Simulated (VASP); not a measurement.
Calculation: PBE GGA, VASP's PBE PAW potentials (set 64) (plane waves; VASP 6.6.1).

The input files of a VASP run:

### INCAR
```
ALGO  =  Normal
EDIFF  =  1E-6
ENCUT  =  400
GGA  =  PE
ISIF  =  2
ISMEAR  =  0
LASPH  =  T
LCHARG  =  F
LMAXMIX  =  4
LREAL  =  F
LWAVE  =  F
NELM  =  100
PREC  =  Accurate
SIGMA  =  0.05
SYSTEM  =  MgSe
```

File POSCAR:
```
MgSe
1
    0.0000000000     2.7300000000     2.7300000000
    2.7300000000     0.0000000000     2.7300000000
    2.7300000000     2.7300000000     0.0000000000
Mg Se
1 1
Direct
  0.0000000000   0.0000000000   0.0000000000
  0.5000000000   0.5000000000   0.5000000000
```

### KPOINTS
```
Regular mesh
0
gamma
8 8 8
0 0 0
```

POTCAR, in this order: Mg Se (PBE.64 set). Program: vasp_std.

What VASP printed:

File OUTCAR:
```
 ion  position               nearest neighbor table
   1  0.000  0.000  0.000-   2 2.73   2 2.73   2 2.73   2 2.73   2 2.73   2 2.73
   2  0.500  0.500  0.500-   1 2.73   1 2.73   1 2.73   1 2.73   1 2.73   1 2.73
  LATTYP: Found a face centered cubic cell.
 ALAT       =     5.4600000000
 Subroutine PRICEL returns:
 Original cell was already a primitive cell.
 Subroutine GETGRP returns: Found 48 space group operations
The static configuration has the point symmetry O_h .
The dynamic configuration has the point symmetry O_h .
 Subroutine INISYM returns: Found 48 space group operations
 Subroutine IBZKPT returns following result:
 Found     29 irreducible k-points:

 Following reciprocal coordinates:
            Coordinates               Weight
  0.000000  0.000000  0.000000      1.000000
  0.125000  0.000000  0.000000      8.000000
  0.250000  0.000000  0.000000      8.000000
  0.375000  0.000000  0.000000      8.000000
  0.500000  0.000000  0.000000      4.000000
  0.125000  0.125000  0.000000      6.000000
  0.250000  0.125000  0.000000     24.000000
  0.375000  0.125000  0.000000     24.000000
  0.500000  0.125000  0.000000     24.000000
...
```

OSZICAR:
```
       N       E                     dE             d eps       ncg     rms          rms(c)
DAV:   1     0.187201912464E+02    0.18720E+02   -0.30288E+03   480   0.638E+02
DAV:   2    -0.711280974834E+01   -0.25833E+02   -0.24322E+02   656   0.916E+01
DAV:   3    -0.778387428138E+01   -0.67106E+00   -0.67106E+00   496   0.209E+01
DAV:   4    -0.778641023505E+01   -0.25360E-02   -0.25360E-02   816   0.151E+00
DAV:   5    -0.778641162215E+01   -0.13871E-05   -0.13871E-05   520   0.252E-02    0.298E+00
DAV:   6    -0.752867143343E+01    0.25774E+00   -0.54195E-01   504   0.346E+00    0.191E+00
DAV:   7    -0.748584460325E+01    0.42827E-01   -0.23003E-01   592   0.240E+00    0.943E-01
DAV:   8    -0.748543774611E+01    0.40686E-03   -0.90475E-03   520   0.691E-01    0.204E-01
DAV:   9    -0.748540762253E+01    0.30124E-04   -0.11608E-04   680   0.817E-02    0.122E-01
DAV:  10    -0.748542819194E+01   -0.20569E-04   -0.15644E-04   568   0.707E-02    0.271E-02
DAV:  11    -0.748542286721E+01    0.53247E-05   -0.22190E-05   536   0.232E-02    0.101E-02
DAV:  12    -0.748542298139E+01   -0.11418E-06   -0.20388E-06   400   0.845E-03
   1 F= -.74854230E+01 E0= -.74854230E+01  d E =-.294341E-15
```

File OUTCAR:
```
------------------------ aborting loop because EDIFF is reached ----------------------------------------
  FORCE on cell =-STRESS in cart. coord.  units (eV):
  Direction    XX          YY          ZZ          XY          YZ          ZX
  --------------------------------------------------------------------------------------
  Total        0.3944021      0.3944021      0.3944021      0.0000000      0.0000000      0.0000000
  in kB       15.5285828     15.5285828     15.5285828      0.0000000      0.0000000      0.0000000
  external PRESSURE =      15.5285828 kB  Pullay stress =       0.0000000 kB
  volume of cell :       40.69
      direct lattice vectors                 reciprocal lattice vectors
     0.000000000  2.730000000  2.730000000    -0.183150183  0.183150183  0.183150183
     2.730000000  0.000000000  2.730000000     0.183150183 -0.183150183  0.183150183
     2.730000000  2.730000000  0.000000000     0.183150183  0.183150183 -0.183150183
 POSITION                                       TOTAL-FORCE (eV/Angst)
 -----------------------------------------------------------------------------------
      0.00000      0.00000      0.00000         0.000000      0.000000      0.000000
      2.73000      2.73000      2.73000        -0.000000     -0.000000     -0.000000
 -----------------------------------------------------------------------------------
    total drift:                                0.000000      0.000000      0.000000
  FREE ENERGIE OF THE ION-ELECTRON SYSTEM (eV)
  ---------------------------------------------------
  free  energy   TOTEN  =        -7.4854229814 eV

  energy  without entropy=       -7.4854229814  energy(sigma->0) =       -7.48542298
```
(Selected blocks of OUTCAR.)

The compound is MgSe in the rock salt structure. The cell was not relaxed at this level.
